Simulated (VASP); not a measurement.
# The AlGaN alloy from ordered cells, part 2 of 2

How do cell and gap change as Al replaces Ga in AlGaN? Each composition is one ordered cell with 8 mixed sites.

VASP 6.6.1, plane waves and PAW; the level of theory is named at each step.

So far: Starting point; Relax the crystal, LDA; Gap at another level, TB-mBJ; Gap at another level, HSE06.

## Step 5: Dielectric response, LDA

Level of this step: LDA; plane waves and PAW (Al, Ga_d, N); invented cell (VASP).

Linear response on the relaxed cell.

Level: LDA; plane waves and PAW (Al, Ga_d, N); cell typed or built by script.

INCAR

```
SYSTEM = Al3Ga5N8
PREC = Accurate
ENCUT = 520
EDIFF = 1E-08
NELM = 120
ISMEAR = 0
SIGMA = 0.02
LREAL = .FALSE.
ALGO = Normal
GGA = CA
NBANDS = 73
LWAVE = .FALSE.
LCHARG = .FALSE.
KPAR = 8
LEPSILON = .TRUE.
```

POSCAR

```
Al3Ga5N8
1.0
    6.2627644049      0.0000000000      0.0000000000
   -3.1313822025      5.4237130743      0.0000000000
    0.0000000000      0.0000000000      5.0835575832
Al Ga N
3 5 8
Direct
    0.1669523770      0.3330476230      0.9985422958
    0.1669523770      0.8339047541      0.9985422958
    0.6660952459      0.3330476230      0.9985422958
    0.6666666667      0.8333333333      0.9993691308
    0.3333333333      0.1666666667      0.5005766691
    0.3316174165      0.6658087083      0.5004008317
    0.8341912917      0.1683825835      0.5004008317
    0.8341912917      0.6658087083      0.5004008317
    0.1669511008      0.3330488992      0.3694069898
    0.1669511008      0.8339022014      0.3694069898
    0.6660977986      0.3330488992      0.3694069898
    0.6666666667      0.8333333333      0.3800397576
    0.3333333333      0.1666666667      0.8844121887
    0.3265057808      0.6632528904      0.8821839673
    0.8367471096      0.1734942192      0.8821839673
    0.8367471096      0.6632528904      0.8821839673
```

KPOINTS

```
Automatic mesh
0
Gamma
4 4 5
0 0 0
```

Potentials, in the order of the species: Al, Ga_d and N (LDA family, release 64).

The run is started by

```
$ mpirun -np 8 vasp_std
```

Log:

```text
[banner, memory and clock lines left out]
running    8 mpi-ranks, on    1 nodes
[...]
[... a notice as in an earlier step ...]

 LDA part: xc-table for (Slater(with rela. corr.)+CA(PZ))
 , standard interpolation
 POSCAR, INCAR and KPOINTS ok, starting setup
[...]
entering main loop
       N       E                     dE             d eps       ncg     rms          rms(c)
DAV:   1     0.144724409944E+04    0.14472E+04   -0.47941E+04  2380   0.255E+03
DAV:   2     0.232234742084E+03   -0.12150E+04   -0.11249E+04  2076   0.760E+02
DAV:   3    -0.103682182703E+03   -0.33592E+03   -0.32007E+03  2462   0.245E+02
DAV:   4    -0.135750844083E+03   -0.32069E+02   -0.31617E+02  2470   0.810E+01
[...]
DAV:  16    -0.118945395817E+03   -0.20338E-06   -0.39189E-06  3008   0.238E-02    0.263E-03
DAV:  17    -0.118945395842E+03   -0.25670E-07   -0.76729E-07  2720   0.543E-03    0.141E-03
DAV:  18    -0.118945395841E+03    0.17644E-08   -0.88110E-08  2920   0.372E-03
   1 F= -.11894540E+03 E0= -.11894540E+03  d E =-.520047E-30
[...]
RMM:  14    -0.208428490213E+01   -0.62124E-06    0.14686E-06  7952   0.120E-03    0.154E-05
RMM:  15    -0.208428877679E+01   -0.38747E-05   -0.24259E-07  7709   0.118E-03    0.501E-06
 change of polarisation eV/A/(eV/A) component  2 :    -0.580     3.949    -0.000
 dielectric tensor                  component  2 :    -0.608     5.138    -0.000
 Linear response to external field, progress :
  Direction:   3
       N       E                     dE             d eps       ncg     rms          rms(c)
RMM:   1    -0.528638502378E+00   -0.52864E+00    0.99776E+00  2360   0.969E+00
RMM:   2    -0.211021881529E+01   -0.15816E+01   -0.16075E+00  4154   0.254E+00    0.221E+00
RMM:   3    -0.208191281694E+01    0.28306E-01   -0.30871E-01  4109   0.122E+00    0.127E+00
RMM:   4    -0.210424669133E+01   -0.22334E-01   -0.32494E-02  4150   0.622E-01    0.496E-01
[...]
RMM:  12    -0.214752533456E+01    0.93474E-05   -0.10097E-05  4421   0.146E-03    0.492E-05
RMM:  13    -0.214753312706E+01   -0.77925E-05   -0.11210E-05  4357   0.137E-03    0.191E-05
RMM:  14    -0.214753205631E+01    0.10707E-05   -0.10216E-05  4157   0.134E-03    0.747E-06
 change of polarisation eV/A/(eV/A) component  3 :     0.015     0.035     4.077
 dielectric tensor                  component  3 :     0.016     0.036     5.272
 Born effective charges drift removed
```

The job ended after 14 min (8 MPI ranks of Intel Xeon Platinum 8488C (Sapphire Rapids), shared host; peak memory 9.1 GiB).

From OUTCAR (step 5):

```text
  Total        0.0060514      0.0060514     -0.0097619     -0.0000000      0.0000000     -0.0000000
  in kB        0.0561482      0.0561482     -0.0905766     -0.0000000      0.0000000     -0.0000000
  external PRESSURE =       0.0072400 kB  Pullay stress =       0.0000000 kB

 POSITION                                       TOTAL-FORCE (eV/Angst)
 -----------------------------------------------------------------------------------
      0.00268      1.80635      5.07615        -0.000960      0.000554     -0.002327
     -1.56569      4.52286      5.07615         0.000000     -0.001108     -0.002327
      3.12870      1.80635      5.07615         0.000960      0.000554     -0.002327
      1.56569      4.51976      5.08035         0.000000     -0.000000      0.011844
      1.56569      0.90395      2.54471         0.000000     -0.000000     -0.005223
     -0.00806      3.61116      2.54382         0.000642      0.000371      0.003044
      4.69707      0.91326      2.54382         0.000000     -0.000741      0.003044
      3.13944      3.61116      2.54382        -0.000642      0.000371      0.003044
      0.00267      1.80636      1.87790        -0.000456      0.000263     -0.004221
     -1.56569      4.52285      1.87790         0.000000     -0.000527     -0.004221
      3.12871      1.80636      1.87790         0.000456      0.000263     -0.004221
      1.56569      4.51976      1.93195         0.000000     -0.000000      0.007197
      1.56569      0.90395      4.49596         0.000000     -0.000000     -0.004966
     -0.03207      3.59729      4.48463         0.002090      0.001207      0.000553
      4.69707      0.94098      4.48463         0.000000     -0.002413      0.000553
      3.16345      3.59729      4.48463        -0.002090      0.001207      0.000553
 -----------------------------------------------------------------------------------
    total drift:                               -0.000003     -0.000001     -0.000387

 MACROSCOPIC STATIC DIELECTRIC TENSOR (including local field effects in DFT)
 ------------------------------------------------------
           5.138406    -0.000000     0.000000
          -0.000000     5.138406     0.000000
           0.000000    -0.000000     5.272361
 ------------------------------------------------------

[... 2 parts as in an earlier step ...]
```

This run gave:

```
stress, compression positive : xx, yy, zz 0.01, 0.01, -0.01 GPa
ε∞, diagonal                 : 5.14, 5.14, 5.27
```

## Step 6: The whole series

LASPH is off in runs at LDA and on in runs at HSE06 and TB-mBJ.

Hybrid runs start from orbitals of a short LDA run, not shown.

Runs beyond LDA use the data sets made with LDA; this shifts their levels slightly, and their total energies have another zero (at TB-mBJ, which has no energy functional, they mean nothing).

The other members went through these steps as far as the tables show, with one cutoff; 50 runs are not shown, of which 2 ended short or failed. The session took 71 core hours (wall time by ranks) on a shared machine.

The dielectric runs used two meshes along the line, which leaves a small step in their columns.

| x | volume (Å³/atom) | a (Å) | c (Å) | energy above the line between the ends (meV a mixed site) | gap, LDA (eV) | gap, TB-mBJ (eV) | gap, HSE06 (eV) | ε∞ (mean) |
| --- | --- | --- | --- | --- | --- | --- | --- | --- |
| 0.000 | 11.103 | 3.157 | 5.145 | 0.000 | 2.116 | 3.261 | 3.419 | 5.651 |
| 0.125 | 11.005 | 3.149 | 5.127 | 3.937 | 2.372 | 3.494 | 3.684 | 5.470 |
| 0.250 | 10.895 | 3.140 | 5.105 | 7.755 | 2.601 | 3.699 | 3.921 | 5.343 |
| 0.375 | 10.792 | 3.131 | 5.084 | 11.602 | 2.845 | 3.924 | 4.175 | 5.183 |
| 0.500 | 10.683 | 3.122 | 5.060 | 10.084 | 3.170 | 4.251 | 4.513 | 5.027 |
| 0.625 | 10.578 | 3.115 | 5.035 | 12.489 | 3.424 | 4.484 | 4.774 | 4.884 |
| 0.750 | 10.465 | 3.107 | 5.009 | 8.752 | ? |  |  | 4.746 |
| 0.875 | 10.353 | 3.099 | 4.980 | 4.546 | 4.048 | 5.195 | 5.425 | 4.613 |
| 1.000 | 10.242 | 3.092 | 4.949 | 0.000 | 4.397 | 5.531 | 5.757 | 4.481 |

A blank entry does not apply, was not run or did not finish.

## Step 7: A fit to the known rows

The column to fit: gap, LDA (eV).

Fitting a parabola to the 8 known rows (x: share of Al) gives E = 0.4592 x² + 1.808 x + 2.123 in eV; the residuals are 0.015 eV r.m.s.

At x = 0.75 this predicts 3.7378 eV.

## Step 8: The withheld row

The calculation gives 3.7491 eV, so the prediction is 0.0113 eV too low, within twice the residual of the fit.

## Step 9: What came out

```yaml
bowing_parameter_from_the_rows_fitted_lda: 0.46 eV
error_of_the_predicted_gap: -11.3 meV
slope_of_a_a_in_x: -0.066
interaction_parameter: 46 meV a mixed site
```

**Reading.** Written as (1 − x)E₀ + xE₁ − b x(1 − x), the parabola has b = 0.46 eV. The column a (Å) departs from the line between the ends by at most 0.002 Å of a span of 0.065 Å. For c the departure is 0.013 Å of 0.196 Å. The mixing energy fits Ω x(1 − x) with Ω = 46 meV a site; a regular solution would unmix below Ω/2k = 265 K, a rough figure, since small ordered cells stand for the random alloy and vibrations are left out. ε∞ (mean) goes from 5.65 at x = 0 to 4.48 at x = 1. Small ordered cells, some of them layered, can bow far more than a random alloy does. HSE06 ran on a coarse mesh that was not tested. One small ordered cell stands for each composition, so disorder is sampled once; gaps are read on the mesh. All gaps belong to cells relaxed at LDA. Temperature, zero-point motion and excitons are left out.

[Lines on the potential files, build, host, timing and source positions are cut from VASP's logs without a mark.]

[Logs are printed without paths, hosts, clocks, repeated set-up lines and the standing remarks that a program may print on its own settings, such as how far it seeks lower states.]

[Hosts, paths, dates, database ids (printed as entryN), source tags and the programs' standing remarks are cut or masked in the printed files.]

[In band tables of VASP the shares of atoms and orbitals are scaled to a sum of 1 inside the atoms' spheres.]
